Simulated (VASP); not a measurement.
Given:

```
HfN
1.0
    0.00000     2.25586     2.25586
    2.25586     0.00000     2.25586
    2.25586     2.25586     0.00000
Hf N
1 1
Direct
  0.00359   0.99732   0.00412
  0.49641   0.50268   0.49588
```

The numbers are results of PBE GGA, VASP's PBE PAW potentials (set 64) (plane waves; VASP), not measurements. Numerical set-up: 400 eV cut-off, 15×15×15 Γ-centred mesh, first-order Methfessel-Paxton smearing of 0.10 eV, potentials Hf_pv N.

At this cut-off the stress carries a Pulay error, which pulls relaxed volumes low.

Q: Give the force on each atom (eV/Å).

A: 
| atom | Fx | Fy | Fz |
|---|---|---|---|
| Hf1 | -0.078 | -0.418 | -0.049 |
| N2 | 0.078 | 0.418 | 0.049 |

Q: Give the stress tensor in GPa (positive for a compressed cell).

A: 
```
1.06  0.00  0.00
0.00  1.54  0.00
0.00  0.00  1.05
```
The pressure is its mean diagonal, 1.22 GPa.

The structure comes from a computed database's HfN entry; how it stands against other phases isn't given here. The cell was not relaxed at this level, atoms are displaced from their ideal sites. The electron count is odd and the run is not spin-polarised, which forces a metal.
